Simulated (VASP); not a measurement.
# YbAl3: structure and properties in VASP, part 7 of 11

Wanted: the relaxed cell of YbAl3 and its properties. The start is a computed cell from the Materials Project.

VASP 6.6.1, plane waves and PAW; the level of theory is named at each step.

Still holding for the runs below: This run allows spin, but its moments start at zero, where symmetry between the spins tends to hold them. Its electron count is odd, so without a moment it is a metal by construction. The k-mesh is coarse for a metal. DFT+U on an f shell has many metastable occupations, and no search among them was made.

So far. Step 7 (Relaxing cell and atoms (PBEsol + U)): It ends with forces that vanish by symmetry and a pressure of -0.02 GPa. Step 8 (Second relaxation): It ends with forces that vanish by symmetry and a pressure of -0.06 GPa. The volume moved by under 0.01 %: the run met its threshold at the first step. The relaxed cell has a = 4.203 Å (conventional setting).

## Step 9: Density, ELF and potential (PBEsol + U)

Level of this step: PBEsol, DFT+U (Yb f 5 eV), zero-moment start; plane waves and PAW (Yb, Al) (VASP).

A single point on the relaxed cell gives a clean self-consistent state, with density, ELF and potential written out.

INCAR

```
SYSTEM = YbAl3
PREC = Accurate
ENCUT = 450
EDIFF = 1E-06
NELM = 150
ISMEAR = 1
SIGMA = 0.2
LREAL = .FALSE.
ALGO = Normal
GGA = PS
NBANDS = 24
ISPIN = 2
MAGMOM = 0 -0 -0 -0
LDAU = .TRUE.
LDAUTYPE = 2
LDAUL = 3 -1
LDAUU = 5 0
LDAUJ = 0 0
LDAUPRINT = 1
LASPH = .TRUE.
LMAXMIX = 6
AMIX = 0.2
BMIX = 1E-04
AMIX_MAG = 0.8
BMIX_MAG = 1E-04
LORBIT = 11
LWAVE = .FALSE.
LCHARG = .TRUE.
ISIF = 2
LELF = .TRUE.
LVHAR = .TRUE.
```

POSCAR

```
YbAl3
1.0
    4.2031785022      0.0000000000      0.0000000000
    0.0000000000      4.2031785022      0.0000000000
    0.0000000000      0.0000000000      4.2031785022
Yb Al
1 3
Direct
    0.0000000000      0.0000000000      0.0000000000
    0.0000000000      0.5000000000      0.5000000000
    0.5000000000      0.5000000000      0.0000000000
    0.5000000000      0.0000000000      0.5000000000
```

KPOINTS

```
Automatic mesh
0
Gamma
5 5 5
0 0 0
```

The projector-augmented-wave data sets are Yb and Al (PBE family, release 64).

Started as:

```console
mpirun -np 8 vasp_std
```

Log:

```text
[banner, memory and clock lines left out]
running    8 mpi-ranks, on    1 nodes
 distrk:  each k-point on    8 cores,    1 groups
 distr:  one band on    1 cores,    8 groups

 POSCAR found type information on POSCAR YbAl
 POSCAR found :  2 types and       4 ions
 [... a notice as in an earlier step ...]

 [... a notice as in an earlier step ...]

 LDA part: xc-table for (Slater+PW92), standard interpolation
 POSCAR, INCAR and KPOINTS ok, starting setup
 FFT: planning ... GRIDC
 FFT: planning ... GRID_SOFT
 FFT: planning ... GRID
 WAVECAR not read
 entering main loop
       N       E                     dE             d eps       ncg     rms          rms(c)
DAV:   1     0.156507467986E+03    0.15651E+03   -0.10101E+04  1376   0.715E+03
DAV:   2     0.680565292038E+01   -0.14970E+03   -0.14140E+03  1336   0.737E+02
DAV:   3    -0.135077189835E+02   -0.20313E+02   -0.19893E+02  1448   0.117E+02
DAV:   4    -0.165293405853E+02   -0.30216E+01   -0.30142E+01  1736   0.367E+01
DAV:   5    -0.169964076163E+02   -0.46707E+00   -0.46677E+00  1632   0.124E+01    0.347E+01
DAV:   6    -0.167516612127E+02    0.24475E+00   -0.13047E+00  1520   0.673E+01    0.272E+01
DAV:   7    -0.168056004321E+02   -0.53939E-01   -0.15289E+00  1280   0.768E+01    0.194E+01
DAV:   8    -0.166401631676E+02    0.16544E+00   -0.50560E-01  1720   0.367E+01    0.451E+00
DAV:   9    -0.166167068659E+02    0.23456E-01   -0.12902E-01  1680   0.113E+01    0.277E+00
DAV:  10    -0.166066403684E+02    0.10066E-01   -0.47833E-02  1656   0.446E+00    0.236E+00
DAV:  11    -0.166055142317E+02    0.11261E-02   -0.35024E-02  1496   0.126E+01    0.979E-01
DAV:  12    -0.166042891120E+02    0.12251E-02   -0.13257E-02  1440   0.772E+00    0.467E-01
DAV:  13    -0.166041235685E+02    0.16554E-03   -0.22085E-03  1768   0.126E+00    0.252E-01
DAV:  14    -0.166040951177E+02    0.28451E-04   -0.37379E-04  1864   0.323E-01    0.243E-01
DAV:  15    -0.166040106681E+02    0.84450E-04   -0.21171E-04  1648   0.908E-01    0.935E-02
DAV:  16    -0.166040107908E+02   -0.12267E-06   -0.64434E-05  1808   0.203E-01    0.651E-02
DAV:  17    -0.166040107006E+02    0.90135E-07   -0.13981E-05  1560   0.124E-01    0.375E-02
DAV:  18    -0.166040112438E+02   -0.54314E-06   -0.12278E-05  1400   0.465E-02    0.239E-02
DAV:  19    -0.166040111573E+02    0.86471E-07   -0.21280E-06  1088   0.233E-02
   1 F= -.16604011E+02 E0= -.16604740E+02  d E =0.218555E-02  mag=     0.0000
```

The job ended after 11 s (8 MPI ranks of Intel Xeon 6975P-C (Granite Rapids), shared host; peak memory 0.98 GiB).

OUTCAR, selected parts (step 9):

```text
   NELECT =      33.0000    total number of electrons

atom =   1  type =  1  l = 3

 onsite density matrix

spin component  1

  0.9770  0.0000  0.0034  0.0000  0.0000 -0.0000 -0.0000
  0.0000  0.9684 -0.0000 -0.0000 -0.0000  0.0000 -0.0000
  0.0034 -0.0000  0.9752  0.0000 -0.0000  0.0000 -0.0000
  0.0000 -0.0000  0.0000  0.9797 -0.0000  0.0000  0.0000
  0.0000 -0.0000 -0.0000 -0.0000  0.9752  0.0000 -0.0034
 -0.0000  0.0000  0.0000  0.0000  0.0000  0.9726  0.0000
 -0.0000 -0.0000 -0.0000  0.0000 -0.0034  0.0000  0.9770

spin component  2

 occupancies and eigenvectors

  o =  0.9684  v =  0.0000  0.0000  0.0000  0.0000  0.0000  0.0000  0.0000  0.0000  1.0000 -0.0000  0.0000  0.0000  0.0000  0.0000      0.0000  0.0000  0.0000  0.0000  0.0000  0.0000  0.0000  0.0000  0.0000  0.0000  0.0000  0.0000  0.0000  0.0000
  o =  0.9684  v =  0.0000 -1.0000 -0.0000  0.0000 -0.0000  0.0000 -0.0000  0.0000  0.0000  0.0000  0.0000  0.0000  0.0000  0.0000      0.0000  0.0000  0.0000  0.0000  0.0000  0.0000  0.0000  0.0000  0.0000  0.0000  0.0000  0.0000  0.0000  0.0000
  o =  0.9726  v =  0.0000  0.0000  0.0000  0.0000  0.0000  0.0000  0.0000 -0.0013  0.0000  0.0017 -0.0000  0.0647 -0.9966  0.0501      0.0000  0.0000  0.0000  0.0000  0.0000  0.0000  0.0000  0.0000  0.0000  0.0000  0.0000  0.0000  0.0000  0.0000
  o =  0.9726  v =  0.0000  0.0000  0.0000  0.0000  0.0000  0.0000  0.0000 -0.0001 -0.0000  0.0001  0.0000  0.7879  0.0818  0.6103      0.0000  0.0000  0.0000  0.0000  0.0000  0.0000  0.0000  0.0000  0.0000  0.0000  0.0000  0.0000  0.0000  0.0000
  o =  0.9726  v =  0.0000  0.0000  0.0000  0.0000  0.0000  0.0000  0.0000  0.6124 -0.0000 -0.7906  0.0000  0.0003 -0.0021  0.0002      0.0000  0.0000  0.0000  0.0000  0.0000  0.0000  0.0000  0.0000  0.0000  0.0000  0.0000  0.0000  0.0000  0.0000
  o =  0.9726  v = -0.0042 -0.0000  0.0055 -0.0000  0.2187 -0.9609  0.1694  0.0000  0.0000  0.0000  0.0000  0.0000  0.0000  0.0000      0.0000  0.0000  0.0000  0.0000  0.0000  0.0000  0.0000  0.0000  0.0000  0.0000  0.0000  0.0000  0.0000  0.0000
  o =  0.9726  v =  0.0004 -0.0000 -0.0006  0.0000  0.7597  0.2766  0.5885  0.0000  0.0000  0.0000  0.0000  0.0000  0.0000  0.0000      0.0000  0.0000  0.0000  0.0000  0.0000  0.0000  0.0000  0.0000  0.0000  0.0000  0.0000  0.0000  0.0000  0.0000
  o =  0.9726  v =  0.6124  0.0000 -0.7906  0.0000  0.0010 -0.0068  0.0008  0.0000  0.0000  0.0000  0.0000  0.0000  0.0000  0.0000      0.0000  0.0000  0.0000  0.0000  0.0000  0.0000  0.0000  0.0000  0.0000  0.0000  0.0000  0.0000  0.0000  0.0000
  o =  0.9797  v =  0.0000  0.0000  0.0000  0.0000  0.0000  0.0000  0.0000  0.0013  0.0000  0.0010 -0.9776 -0.1288  0.0000  0.1663      0.0000  0.0000  0.0000  0.0000  0.0000  0.0000  0.0000  0.0000  0.0000  0.0000  0.0000  0.0000  0.0000  0.0000
  o =  0.9797  v =  0.0000  0.0000  0.0000  0.0000  0.0000  0.0000  0.0000 -0.0000 -0.0000  0.0000  0.2103 -0.5987 -0.0000  0.7729      0.0000  0.0000  0.0000  0.0000  0.0000  0.0000  0.0000  0.0000  0.0000  0.0000  0.0000  0.0000  0.0000  0.0000
  o =  0.9797  v =  0.0000  0.0000  0.0000  0.0000  0.0000  0.0000  0.0000  0.7906  0.0000  0.6124  0.0016  0.0002  0.0000 -0.0003      0.0000  0.0000  0.0000  0.0000  0.0000  0.0000  0.0000  0.0000  0.0000  0.0000  0.0000  0.0000  0.0000  0.0000
  o =  0.9797  v = -0.0000 -0.0000  0.0000  0.2280 -0.5962 -0.0000  0.7697  0.0000  0.0000  0.0000  0.0000  0.0000  0.0000  0.0000      0.0000  0.0000  0.0000  0.0000  0.0000  0.0000  0.0000  0.0000  0.0000  0.0000  0.0000  0.0000  0.0000  0.0000
  o =  0.9797  v = -0.7906  0.0000 -0.6124 -0.0015 -0.0002 -0.0000  0.0003  0.0000  0.0000  0.0000  0.0000  0.0000  0.0000  0.0000      0.0000  0.0000  0.0000  0.0000  0.0000  0.0000  0.0000  0.0000  0.0000  0.0000  0.0000  0.0000  0.0000  0.0000
  o =  0.9797  v =  0.0012 -0.0000  0.0009 -0.9737 -0.1396 -0.0000  0.1803  0.0000  0.0000  0.0000  0.0000  0.0000  0.0000  0.0000      0.0000  0.0000  0.0000  0.0000  0.0000  0.0000  0.0000  0.0000  0.0000  0.0000  0.0000  0.0000  0.0000  0.0000

 E-fermi :   5.6161

 spin component 1
 k-point     1 :       0.0000    0.0000    0.0000
  band No.  band energies     occupation
    ...
     13       4.5809      1.00000
     14       4.6677      1.00000
     15       5.0489      1.00023
     16       5.0489      1.00023
     17       5.0489      1.00023
     18       7.3619     -0.00000
     19       8.6544     -0.00000
     20       8.6544     -0.00000
     21       8.6544     -0.00000
     22      10.7823      0.00000
    ...

 k-point     2 :       0.2000    0.0000    0.0000
  band No.  band energies     occupation
    ...
     12       4.5858      1.00000
     13       4.5892      1.00000
     14       4.6607      1.00000
     15       4.9611      1.00002
     16       4.9611      1.00002
     17       5.6481      0.36652
     18       7.9643     -0.00000
     19       7.9643     -0.00000
     20       8.8045     -0.00000
     21       8.8334     -0.00000
    ...

  Total       -0.0477644     -0.0477644     -0.0477644     -0.0000000     -0.0000000     -0.0000000
  in kB       -1.0305784     -1.0305784     -1.0305784     -0.0000000     -0.0000000     -0.0000000
  external PRESSURE =      -1.0305784 kB  Pullay stress =       0.0000000 kB

  FREE ENERGIE OF THE ION-ELECTRON SYSTEM (eV)
  ---------------------------------------------------
  free  energy   TOTEN  =       -16.6040111573 eV

  energy  without entropy=      -16.6061967078  energy(sigma->0) =      -16.60473967

 magnetization (x)
# of ion       s       p       d       f       tot
--------------------------------------------------
    1       -0.000   0.000   0.000   0.000   0.000
    2        0.000   0.000   0.000   0.000   0.000
    3        0.000   0.000   0.000   0.000   0.000
    4        0.000   0.000   0.000   0.000   0.000
--------------------------------------------------
tot          0.000   0.000   0.000   0.000   0.000

[... 10 parts as in an earlier step ...]

[... 9 further parts left out ...]
```

With spin, VASP writes an ELF for each channel.

Numbers from this step:

* SCF cycles: 19
* pressure: -0.1031 GPa

Valence electrons inside each PAW sphere by angular momentum. Sphere charges, by row:

```
atom  s (e)  p (e)  d (e)  f (e)  tot (e)
 Yb1  2.145    6.1  0.607  13.64    22.49
 Al2  0.433  0.351      0      0    0.784
 Al3  0.433  0.351      0      0    0.784
 Al4  0.433  0.351      0      0    0.784
```

ELF of up spins in the ac plane at fractional y = 0.000, with atoms of Yb and Al within 0.2 Å of it. It is the smooth field of the valence electrons, not physical close to the nuclei.

Ten even steps from '0' (0.01) to '9' (0.73), each cell a mean:
```
79941245311698
99621367521489
65312688742146
21125788874211
11357765677421
34688411268753
55798300158875
45788410168864
12467643477632
11136788875211
53213689852124
98521477631369
89831255411599
38951145312697
```
Columns run along a (4.2 Å), rows up along c (4.2 Å). Atoms in or near the plane, at fractional coordinates: Yb at (0.00, 0.00), Al at (0.50, 0.50).

Electrostatic potential energy in the ac plane at fractional y = 0.000, with atoms of Yb and Al within 0.2 Å of it. With pseudopotentials it is smooth inside the atoms' cores, unlike the true potential.

Ten even steps from '0' (-70 eV) to '9' (3 eV), each cell a mean:
```
99889999998899
99889999999889
88899999999888
88999888899998
99998755689999
99998400168999
99997200058999
99998300058999
99998632478999
99999887889999
88899999999988
98889999999888
99889999998899
99989999998899
```
Columns run along a (4.2 Å; values clipped at the 3rd and 97th percentile), rows up along c (4.2 Å). Atoms in or near the plane, at fractional coordinates: Yb at (0.00, 0.00), Al at (0.50, 0.50).

Valence density in the ac plane at fractional y = 0.000, with atoms of Yb and Al within 0.2 Å of it. It is the smooth field of the valence electrons, not physical close to the nuclei.

Values in e/Å³, 14 rows by 14 columns, each cell a mean:
```
19 14  5  1  0  0  0  0  0  0  0  2  8 16
10  7  2  0  0  0  0  0  0  0  0  1  4  8
 2  1  1  0  0  0  0  0  0  0  0  0  1  2
 0  0  0  0  0  0  0  0  0  0  0  0  0  0
 0  0  0  0  0  0  0  0  0  0  0  0  0  0
 0  0  0  0  0  0  0  0  0  0  0  0  0  0
 0  0  0  0  0  0  0  0  0  0  0  0  0  0
 0  0  0  0  0  0  0  0  0  0  0  0  0  0
 0  0  0  0  0  0  0  0  0  0  0  0  0  0
 0  0  0  0  0  0  0  0  0  0  0  0  0  0
 1  1  0  0  0  0  0  0  0  0  0  0  0  1
 6  4  1  0  0  0  0  0  0  0  0  1  2  5
16 11  4  1  0  0  0  0  0  0  0  1  7 14
22 16  6  1  0  0  0  0  0  0  0  2 10 19
```
Columns run along a (4.2 Å), rows up along c (4.2 Å). Atoms in or near the plane, at fractional coordinates: Yb at (0.00, 0.00), Al at (0.50, 0.50).

In this run the pressure is -0.10 GPa, small enough to go on.

(Part 7 of 11 ends here.)

[Lines on the potential files, build, host, timing and source positions are cut from VASP's logs without a mark.]

[Logs are printed without paths, hosts, clocks, repeated set-up lines and the standing remarks that a program may print on its own settings, such as how far it seeks lower states.]

[Hosts, paths, dates, database ids (printed as entryN), source tags and the programs' standing remarks are cut or masked in the printed files.]

[A measured line is paired with the nearest computed mode of its activity, which favours agreement.]

[In band tables of VASP the shares of atoms and orbitals are scaled to a sum of 1 inside the atoms' spheres.]
